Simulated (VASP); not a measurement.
Calculation: PBE GGA, VASP's PBE PAW potentials (set 64) (plane waves; VASP).

Input for VASP

### POSCAR
```
BiGa32As31
1.0
 11.5222104212   0.0000000000   0.0000000000
  0.0000000000  11.5222104212   0.0000000000
  0.0000000000   0.0000000000  11.5222104212
Ga As Bi
32 31 1
Cartesian
  5.7611052106   0.0000000000   0.0000000000
  8.6416578159   2.8805526053   0.0000000000
  8.6416578159   0.0000000000   2.8805526053
  0.0000000000   0.0000000000   0.0000000000
  2.8805526053   2.8805526053   0.0000000000
  5.7611052106   5.7611052106   0.0000000000
  8.6416578159   8.6416578159   0.0000000000
  2.8805526053   0.0000000000   2.8805526053
  5.7363324582   2.8366414614   2.9241065607
  8.6305504051   5.7487418788   2.8960038895
  5.7611052106   0.0000000000   5.7611052106
  8.6691498100   2.8613796472   5.8098672051
  8.6416578159   0.0000000000   8.6416578159
  0.0000000000   5.7611052106   0.0000000000
  2.8805526053   8.6416578159   0.0000000000
  0.0000000000   2.8805526053   2.8805526053
  2.8805526053   5.7611052106   2.8805526053
  5.7611052106   8.6416578159   2.8805526053
  0.0000000000   0.0000000000   5.7611052106
  2.8805526053   2.8805526053   5.7611052106
  5.7556897717   5.7330140616   5.8004305148
  8.6416578159   8.6416578159   5.7611052106
  2.8805526053   0.0000000000   8.6416578159
  5.7611052106   2.8805526053   8.6416578159
  8.6416578159   5.7611052106   8.6416578159
  0.0000000000   8.6416578159   2.8805526053
  0.0000000000   5.7611052106   5.7611052106
  2.8805526053   8.6416578159   5.7611052106
  0.0000000000   2.8805526053   8.6416578159
  2.8805526053   5.7611052106   8.6416578159
  5.7611052106   8.6416578159   8.6416578159
  0.0000000000   8.6416578159   8.6416578159
  7.2013815133   1.4402763027   1.4402763027
 10.0819341186   4.3208289080   1.4402763027
 10.0819341186   1.4402763027   4.3208289080
  1.4402763027   1.4402763027   1.4402763027
  4.3208289080   4.3208289080   1.4402763027
  7.2013815133   7.2013815133   1.4402763027
 10.0819341186  10.0819341186   1.4402763027
  4.3208289080   1.4402763027   4.3208289080
 10.0819341186   7.2013815133   4.3208289080
  7.2013815133   1.4402763027   7.2013815133
 10.0819341186   4.3208289080   7.2013815133
 10.0819341186   1.4402763027  10.0819341186
  1.4402763027   7.2013815133   1.4402763027
  4.3208289080  10.0819341186   1.4402763027
  1.4402763027   4.3208289080   4.3208289080
  4.3208289080   7.2013815133   4.3208289080
  7.2013815133  10.0819341186   4.3208289080
  1.4402763027   1.4402763027   7.2013815133
  4.3208289080   4.3208289080   7.2013815133
  7.2013815133   7.2013815133   7.2013815133
 10.0819341186  10.0819341186   7.2013815133
  4.3208289080   1.4402763027  10.0819341186
  7.2013815133   4.3208289080  10.0819341186
 10.0819341186   7.2013815133  10.0819341186
  1.4402763027  10.0819341186   4.3208289080
  1.4402763027   7.2013815133   7.2013815133
  4.3208289080  10.0819341186   7.2013815133
  1.4402763027   4.3208289080  10.0819341186
  4.3208289080   7.2013815133  10.0819341186
  7.2013815133  10.0819341186  10.0819341186
  1.4402763027  10.0819341186  10.0819341186
  7.2061401862   4.3684732480   4.3613409998
```

INCAR:
```
# general
SYSTEM  = BiGa32As31
PREC    = Normal
ENCUT   = 400
LREAL   = Auto
LASPH   = T
ISYM    = 0
NELECT  = 258.0

# electronic loop
EDIFF   = 1E-5
NELM    = 100
NELMIN  = 4
ALGO    = Fast
LMAXMIX = 4

# smearing
ISMEAR  = 0
SIGMA   = 0.05

# functional
GGA     = PE

# ions
IBRION  = 2
NSW     = 60
ISIF    = 2
EDIFFG  = -0.03

# output
LWAVE   = T
LCHARG  = F
```

File KPOINTS:
```
Regular mesh
0
gamma
  1 1 1
```

POTCAR, in this order: Ga As Bi (PBE.64 set). Program: vasp_gam.

What VASP printed:

**OSZICAR**
```
...
RMM:  15    -0.251097780086E+03    0.40320E-03   -0.24154E-03   332   0.855E-02    0.266E-01
RMM:  16    -0.251095802854E+03    0.19772E-02   -0.11837E-02   370   0.127E-01    0.620E-02
RMM:  17    -0.251095880711E+03   -0.77857E-04   -0.76427E-04   332   0.493E-02    0.327E-02
RMM:  18    -0.251096049880E+03   -0.16917E-03   -0.84739E-04   325   0.379E-02    0.530E-02
RMM:  19    -0.251095911427E+03    0.13845E-03   -0.16597E-04   322   0.228E-02    0.240E-02
RMM:  20    -0.251095898184E+03    0.13243E-04   -0.47156E-04   324   0.273E-02    0.234E-02
RMM:  21    -0.251095885010E+03    0.13174E-04   -0.47488E-05   278   0.132E-02    0.915E-03
RMM:  22    -0.251095883829E+03    0.11807E-05   -0.10819E-05   195   0.503E-03
   1 F= -.25109588E+03 E0= -.25109588E+03  d E =-.251096E+03
       N       E                     dE             d eps       ncg     rms          rms(c)
DAV:   1    -0.251556013519E+03   -0.46013E+00   -0.61306E+00   348   0.432E+00    0.104E+00
RMM:   2    -0.251585039051E+03   -0.29026E-01   -0.50384E-01   324   0.108E+00    0.449E-01
RMM:   3    -0.251589969416E+03   -0.49304E-02   -0.82851E-02   328   0.428E-01    0.226E-01
RMM:   4    -0.251590919951E+03   -0.95054E-03   -0.14893E-02   345   0.175E-01    0.910E-02
RMM:   5    -0.251591039823E+03   -0.11987E-03   -0.21228E-03   336   0.792E-02    0.289E-02
RMM:   6    -0.251591076602E+03   -0.36779E-04   -0.40942E-04   355   0.338E-02    0.188E-02
RMM:   7    -0.251591081701E+03   -0.50998E-05   -0.58289E-05   266   0.146E-02
   2 F= -.25159108E+03 E0= -.25159108E+03  d E =-.495198E+00
       N       E                     dE             d eps       ncg     rms          rms(c)
DAV:   1    -0.251629027358E+03   -0.37951E-01   -0.10753E+00   360   0.178E+00    0.413E-01
RMM:   2    -0.251633573204E+03   -0.45458E-02   -0.79392E-02   324   0.431E-01    0.170E-01
RMM:   3    -0.251634445341E+03   -0.87214E-03   -0.13680E-02   330   0.171E-01    0.854E-02
RMM:   4    -0.251634596936E+03   -0.15159E-03   -0.22942E-03   339   0.701E-02    0.345E-02
RMM:   5    -0.251634624126E+03   -0.27191E-04   -0.40042E-04   332   0.342E-02    0.120E-02
RMM:   6    -0.251634630438E+03   -0.63115E-05   -0.74847E-05   271   0.145E-02
   3 F= -.25163463E+03 E0= -.25163463E+03  d E =-.538747E+00
       N       E                     dE             d eps       ncg     rms          rms(c)
DAV:   1    -0.251691152728E+03   -0.56529E-01   -0.18929E+00   340   0.249E+00    0.503E-01
RMM:   2    -0.251702001456E+03   -0.10849E-01   -0.13554E-01   324   0.623E-01    0.164E-01
RMM:   3    -0.251703962679E+03   -0.19612E-02   -0.20967E-02   330   0.248E-01    0.977E-02
RMM:   4    -0.251703995833E+03   -0.33154E-04   -0.28043E-03   327   0.985E-02    0.396E-02
RMM:   5    -0.251704057462E+03   -0.61629E-04   -0.70412E-04   338   0.477E-02    0.182E-02
RMM:   6    -0.251704067055E+03   -0.95934E-05   -0.16457E-04   320   0.216E-02    0.101E-02
RMM:   7    -0.251704069470E+03   -0.24144E-05   -0.29972E-05   218   0.100E-02
   4 F= -.25170407E+03 E0= -.25170407E+03  d E =-.694390E-01
       N       E                     dE             d eps       ncg     rms          rms(c)
DAV:   1    -0.251709473004E+03   -0.54059E-02   -0.88088E-01   358   0.168E+00    0.335E-01
RMM:   2    -0.251714461288E+03   -0.49883E-02   -0.61901E-02   324   0.418E-01    0.109E-01
RMM:   3    -0.251715375778E+03   -0.91449E-03   -0.96407E-03   330   0.166E-01    0.657E-02
RMM:   4    -0.251715392834E+03   -0.17056E-04   -0.12859E-03   327   0.665E-02    0.269E-02
RMM:   5    -0.251715421778E+03   -0.28944E-04   -0.32750E-04   337   0.323E-02    0.124E-02
RMM:   6    -0.251715426011E+03   -0.42330E-05   -0.75550E-05   266   0.146E-02
   5 F= -.25171543E+03 E0= -.25171543E+03  d E =-.807956E-01
       N       E                     dE             d eps       ncg     rms          rms(c)
DAV:   1    -0.251727629272E+03   -0.12207E-01   -0.36526E-01   344   0.113E+00    0.227E-01
RMM:   2    -0.251729513661E+03   -0.18844E-02   -0.25972E-02   325   0.288E-01    0.798E-02
RMM:   3    -0.251729912814E+03   -0.39915E-03   -0.44862E-03   343   0.118E-01    0.489E-02
RMM:   4    -0.251729900242E+03    0.12572E-04   -0.50122E-04   325   0.440E-02    0.215E-02
RMM:   5    -0.251729910758E+03   -0.10517E-04   -0.15792E-04   326   0.231E-02    0.831E-03
RMM:   6    -0.251729910817E+03   -0.58353E-07   -0.36048E-05   226   0.104E-02
   6 F= -.25172991E+03 E0= -.25172991E+03  d E =-.144848E-01
       N       E                     dE             d eps       ncg     rms          rms(c)
DAV:   1    -0.251733029038E+03   -0.31183E-02   -0.24064E-01   344   0.914E-01    0.183E-01
RMM:   2    -0.251734289240E+03   -0.12602E-02   -0.17124E-02   324   0.235E-01    0.642E-02
RMM:   3    -0.251734554029E+03   -0.26479E-03   -0.29536E-03   342   0.961E-02    0.398E-02
RMM:   4    -0.251734545747E+03    0.82824E-05   -0.33400E-04   325   0.359E-02    0.175E-02
RMM:   5    -0.251734552688E+03   -0.69412E-05   -0.10498E-04   321   0.188E-02    0.686E-03
RMM:   6    -0.251734552768E+03   -0.79939E-07   -0.23329E-05   214   0.851E-03
   7 F= -.25173455E+03 E0= -.25173455E+03  d E =-.191268E-01
       N       E                     dE             d eps       ncg     rms          rms(c)
DAV:   1    -0.251734602311E+03   -0.49623E-04   -0.87508E-03   376   0.175E-01    0.353E-02
RMM:   2    -0.251734651945E+03   -0.49634E-04   -0.64344E-04   324   0.458E-02    0.123E-02
RMM:   3    -0.251734661477E+03   -0.95322E-05   -0.10666E-04   297   0.186E-02    0.761E-03
RMM:   4    -0.251734661128E+03    0.34926E-06   -0.12954E-05   198   0.700E-03
   8 F= -.25173466E+03 E0= -.25173466E+03  d E =-.192351E-01
       N       E                     dE             d eps       ncg     rms          rms(c)
DAV:   1    -0.251737607984E+03   -0.29465E-02   -0.15037E-01   352   0.720E-01    0.142E-01
RMM:   2    -0.251738443753E+03   -0.83577E-03   -0.10364E-02   325   0.184E-01    0.469E-02
RMM:   3    -0.251738604121E+03   -0.16037E-03   -0.16770E-03   338   0.741E-02    0.296E-02
RMM:   4    -0.251738599700E+03    0.44206E-05   -0.20013E-04   324   0.281E-02    0.125E-02
RMM:   5    -0.251738604269E+03   -0.45687E-05   -0.60268E-05   264   0.141E-02
   9 F= -.25173860E+03 E0= -.25173860E+03  d E =-.394314E-02
       N       E                     dE             d eps       ncg     rms          rms(c)
DAV:   1    -0.251738982391E+03   -0.38269E-03   -0.42385E-02   368   0.383E-01    0.766E-02
RMM:   2    -0.251739233312E+03   -0.25092E-03   -0.30460E-03   325   0.999E-02    0.257E-02
RMM:   3    -0.251739281981E+03   -0.48669E-04   -0.49761E-04   339   0.404E-02    0.169E-02
RMM:   4    -0.251739280577E+03    0.14038E-05   -0.60182E-05   255   0.154E-02
  10 F= -.25173928E+03 E0= -.25173928E+03  d E =-.461945E-02
       N       E                     dE             d eps       ncg     rms          rms(c)
DAV:   1    -0.251739292078E+03   -0.10097E-04   -0.13176E-03   382   0.679E-02    0.139E-02
RMM:   2    -0.251739299442E+03   -0.73637E-05   -0.95089E-05   309   0.177E-02    0.534E-03
RMM:   3    -0.251739301334E+03   -0.18918E-05   -0.17047E-05   188   0.755E-03    0.332E-03
RMM:   4    -0.251739301618E+03   -0.28366E-06   -0.27011E-06   128   0.302E-03
  11 F= -.25173930E+03 E0= -.25173930E+03  d E =-.464049E-02
       N       E                     dE             d eps       ncg     rms          rms(c)
DAV:   1    -0.251740169921E+03   -0.86859E-03   -0.44696E-02   344   0.397E-01    0.792E-02
RMM:   2    -0.251740391214E+03   -0.22129E-03   -0.30621E-03   324   0.101E-01    0.274E-02
RMM:   3    -0.251740437878E+03   -0.46665E-04   -0.53546E-04   344   0.412E-02    0.168E-02
RMM:   4    -0.251740437415E+03    0.46286E-06   -0.58067E-05   263   0.153E-02
  12 F= -.25174044E+03 E0= -.25174044E+03  d E =-.113580E-02
```

### OUTCAR
```
------------------------ aborting loop because EDIFF is reached ----------------------------------------
  FORCE on cell =-STRESS in cart. coord.  units (eV):
  Direction    XX          YY          ZZ          XY          YZ          ZX
  --------------------------------------------------------------------------------------
  Total       38.1509986     38.1247463     38.1257232      0.0463592      0.0111227     -0.0284727
  in kB       39.9584916     39.9309956     39.9320187      0.0485556      0.0116497     -0.0298217
  external PRESSURE =      39.9405020 kB  Pullay stress =       0.0000000 kB
  volume of cell :     1529.70
      direct lattice vectors                 reciprocal lattice vectors
    11.522210421  0.000000000  0.000000000     0.086788903  0.000000000  0.000000000
     0.000000000 11.522210421  0.000000000     0.000000000  0.086788903  0.000000000
     0.000000000  0.000000000 11.522210421     0.000000000  0.000000000  0.086788903
  FREE ENERGIE OF THE ION-ELECTRON SYSTEM (eV)
  ---------------------------------------------------
  free  energy   TOTEN  =      -251.7404374152 eV

  energy  without entropy=     -251.7404374152  energy(sigma->0) =     -251.74043742

 reached required accuracy - stopping structural energy minimisation
```
(Selected blocks of OUTCAR.)

**CONTCAR**
```
BiGa32As31
   1.00000000000000
    11.5222104212000005    0.0000000000000000    0.0000000000000000
     0.0000000000000000   11.5222104212000005    0.0000000000000000
     0.0000000000000000    0.0000000000000000   11.5222104212000005
  Ga              As              Bi
    32    31     1
Direct
     0.4998177535193262    0.9988100376143326    0.9990888619642093
     0.7498005905817076    0.2499831351206871    0.9994005924702661
     0.7499202602487325    0.9991930519106571    0.2499629022665605
     0.9999213768407010    0.0000608302789418    0.0000151668629497
     0.2490032207472091    0.2499335374785068    0.9991119762012388
     0.4999416500648441    0.4996819215849458    0.9995392224602374
     0.7502242665089461    0.7512278313638583    0.9988941406728477
     0.2484194712348310    0.9983933610388214    0.2494816250977401
     0.4914724110163735    0.2409716307480633    0.2428440184204599
     0.7585878124670657    0.5085878976220047    0.2413711489232664
     0.4999950444097418    0.9988561359672001    0.5001832885081127
     0.7595648179414707    0.2408089690517383    0.5098171943477834
     0.7504103549400580    0.9983875473314586    0.7515789439062799
     0.0011910304325877    0.5002430431132757    0.9989825663878752
     0.2500520724920980    0.7499241413048987    0.0000379855334676
     0.0007924208155589    0.2500192118275514    0.2500716099302011
     0.2494273077580772    0.4998474678781611    0.2499747577902922
     0.5000358901913801    0.7505357871499849    0.2502663458581791
     0.0012831904611158    0.9985241999953368    0.5002312240502174
     0.2488480386373511    0.2498329896216980    0.5000489847717623
     0.4903153674758520    0.5088357642506696    0.5103769299585929
     0.7499378834768254    0.7507987913956783    0.4998769775944641
     0.2500632927803286    0.0000083392526587    0.7499582561041960
     0.5000368422470625    0.2497402451968798    0.7511771245130096
     0.7500173528942086    0.5000758330393817    0.7511025085438816
     0.0013257337733597    0.7512366108822669    0.2497308014716469
     0.0009901816507111    0.5000812975715072    0.4998815283285858
     0.2487464681657214    0.7512289843885771    0.5000852310847617
     0.0015596459755476    0.2495896686537875    0.7518293047414019
     0.2482965791511586    0.5004772444637918    0.7517368712335760
     0.4996553762472668    0.7514644034749183    0.7517368096897372
     0.9999517899467468    0.7500112615837407    0.7498798681522115
     0.6250487097024650    0.1224610522099914    0.1226513075694298
     0.8776473220814260    0.3747935202278980    0.1223282976330838
     0.8778948255093983    0.1220772840899442    0.3749042725113300
     0.1249176255918470    0.1248757268219225    0.1247462055217021
     0.3728159155240091    0.3748360712477616    0.1230489148697753
     0.6247371431904530    0.6276238571104820    0.1223271712886757
     0.8752194450379613    0.8750527151343203    0.1248376951787166
     0.3716938413698659    0.1215763175317279    0.3756121577422517
     0.8777247259293830    0.6277110860469092    0.3751071863148270
     0.6247825024066086    0.1218418741555795    0.6281643882932730
     0.8783660286512142    0.3754281694906841    0.6283898932806906
     0.8750893596461420    0.1247929174890994    0.8751997676366585
     0.1251516146611194    0.6251601374956893    0.1248625458961351
     0.3748557628174223    0.8747781185914760    0.1248831400472488
     0.1250272385396604    0.3750266316514681    0.3749020803570866
     0.3722938222768363    0.6275411818017097    0.3750543130920564
     0.6250015151796098    0.8749692840335082    0.3749483784874211
     0.1248726179646572    0.1246869147746644    0.6253161027831343
     0.3714566304271644    0.3743684886888711    0.6286372650026357
     0.6252056648424358    0.6280532416521607    0.6282493103106638
     0.8751609672460036    0.8748747122369236    0.6251650289430372
     0.3747306701608729    0.1246947484616109    0.8752119623354595
     0.6249693513020290    0.3749736990810370    0.8751438159700599
     0.8752685368869410    0.6252923170124193    0.8750779099434300
     0.1249821293293549    0.8748856184053726    0.3749433102505838
     0.1249506305018250    0.6253020348355548    0.6251522964868574
     0.3747646475765559    0.8748803190399060    0.6253159052771602
     0.1250202762633945    0.3749792306688108    0.8754671218670281
     0.3748213839891895    0.6250886511388862    0.8752790240407869
     0.6250042064515208    0.8750559910931232    0.8753393774766121
     0.1249975091795984    0.8749954315783480    0.8749939896845969
     0.6251368846690697    0.3751004840461649    0.3767470960675777
```

**OUTCAR**
```
 val. band max:        2.5963963560   @ k =   0.0000   0.0000   0.0000

 cond. band min:       3.2734628999   @ k =   0.0000   0.0000   0.0000


 Fermi energy:         2.8479222282

 k-point     1 :       0.0000    0.0000    0.0000
  band No.  band energies     occupation
      1      -9.9102      2.00000
      2      -9.1208      2.00000
      3      -9.1204      2.00000
      4      -9.0966      2.00000
      5      -9.0958      2.00000
      6      -9.0949      2.00000
      7      -9.0438      2.00000
      8      -8.5115      2.00000
      9      -8.5111      2.00000
     10      -8.4966      2.00000
     11      -8.4957      2.00000
     12      -8.4949      2.00000
     13      -8.4846      2.00000
     14      -8.4840      2.00000
     15      -8.4833      2.00000
     16      -8.4643      2.00000
     17      -8.4632      2.00000
     18      -8.4619      2.00000
     19      -8.4367      2.00000
     20      -8.3902      2.00000
     21      -8.3899      2.00000
     22      -8.3894      2.00000
     23      -8.3363      2.00000
     24      -7.7287      2.00000
     25      -7.7283      2.00000
     26      -7.7280      2.00000
     27      -7.7073      2.00000
     28      -7.7069      2.00000
     29      -7.6933      2.00000
     30      -7.6926      2.00000
     31      -7.6919      2.00000
     32      -7.5883      2.00000
     33      -4.1508      2.00000
     34      -4.1505      2.00000
     35      -4.1500      2.00000
     36      -3.9913      2.00000
     37      -3.9903      2.00000
     38      -3.9902      2.00000
     39      -3.9688      2.00000
     40      -3.9642      2.00000
     41      -3.9637      2.00000
     42      -3.9626      2.00000
     43      -3.8936      2.00000
     44      -3.8922      2.00000
     45      -3.8908      2.00000
     46      -3.0939      2.00000
     47      -3.0926      2.00000
     48      -3.0916      2.00000
     49      -3.0708      2.00000
     50      -3.0703      2.00000
     51      -3.0698      2.00000
...
```

The cell is charged, with a uniform compensating background. The supercell is sampled at Γ alone, which is coarse: total energies, pressure and levels can be off, energies of defects by several tenths of an eV. Unless said otherwise, spin-orbit coupling is left out, though it shifts the bands of the heavy elements here.

The cell is a supercell with a defect, built from GaAs (zinc blende): Bi_As, charge -2. Bi has as many valence electrons as As, and the two extra electrons fill the bottom of the host's conduction band (band 129), not a level of the defect. So the "val. band max" that VASP prints is this filled conduction state, and its distance to the "cond. band min" isn't the gap of GaAs. The run is not spin-polarised, so no state with unpaired spins was tried.
